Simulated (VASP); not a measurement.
Input:

```yaml
crystal:
  lattice:
    - [1.52924, -2.64872, 0.00000]
    - [1.52924, 2.64872, 0.00000]
    - [0.00000, 0.00000, 5.01669]
  atoms:
    - { symbol: Si, position: [0.66667, 0.33333, 0.49964] }
    - { symbol: Si, position: [0.33333, 0.66667, 0.99964] }
    - { symbol: C, position: [0.66667, 0.33333, 0.87536] }
    - { symbol: C, position: [0.33333, 0.66667, 0.37536] }
```

Calculation: LDA (Ceperley-Alder, Perdew-Zunger), VASP's LDA PAW potentials (set 64) (plane waves; VASP). Numerical set-up: 600 eV cut-off, 12×12×6 Γ-centred mesh, Gaussian smearing of 0.050 eV, potentials Si C.

Each row applies one change to this cell, which was relaxed at other settings and keeps the small stress of the first row; at a fixed cut-off the stress holds a Pulay part, so it need not integrate to ΔE exactly. Stress is in GPa, positive when the cell is compressed; gaps are those on the k-mesh, and 0.00 means metallic.

| change | ΔE (meV/atom) | σxx | σyy | σzz | largest shear component, with its sign (GPa) | gap (eV) |
|---|---|---|---|---|---|---|
| none | 0.0 | -0.23 | -0.23 | 0.16 | 0.00 | 2.12 |
| shear strain γ_xy = +0.5 % with the ions relaxed | 0.2 | -0.20 | -0.19 | 0.10 | -1.03 | 2.10 |
| shear strain γ_xy = -0.5 % with the ions relaxed | 0.2 | -0.20 | -0.19 | 0.10 | 1.03 | 2.10 |
| shear strain γ_xy = +1.0 % with the ions relaxed | 0.6 | -0.21 | -0.17 | 0.10 | -2.04 | 2.08 |
| shear strain γ_xy = -1.0 % with the ions relaxed | 0.6 | -0.21 | -0.17 | 0.10 | 2.04 | 2.08 |
| shear strain γ_xy = +1.5 % with the ions relaxed | 1.4 | -0.20 | -0.14 | 0.08 | -3.06 | 2.06 |
| shear strain γ_xy = -1.5 % with the ions relaxed | 1.4 | -0.20 | -0.14 | 0.08 | 3.06 | 2.06 |
| shear strain γ_xy = +2.0 % with the ions relaxed | 2.6 | -0.24 | -0.08 | 0.08 | -4.07 | 2.03 |
| shear strain γ_xy = -2.0 % with the ions relaxed | 2.6 | -0.24 | -0.08 | 0.08 | 4.07 | 2.03 |
| shear strain γ_xy = +2.5 % with the ions relaxed | 4.0 | -0.24 | -0.02 | 0.06 | -5.09 | 2.01 |
| shear strain γ_xy = -2.5 % with the ions relaxed | 4.0 | -0.24 | -0.02 | 0.06 | 5.09 | 2.01 |
| shear strain γ_xy = +3.0 % with the ions relaxed | 5.8 | -0.26 | 0.06 | 0.05 | -6.11 | 1.99 |
| shear strain γ_xy = -3.0 % with the ions relaxed | 5.8 | -0.26 | 0.06 | 0.05 | 6.11 | 1.99 |

Failed runs are left out, and for metals the shear rows, which the mesh's noise covers.

The compound is SiC in the wurtzite structure, the rare 2H polytype.
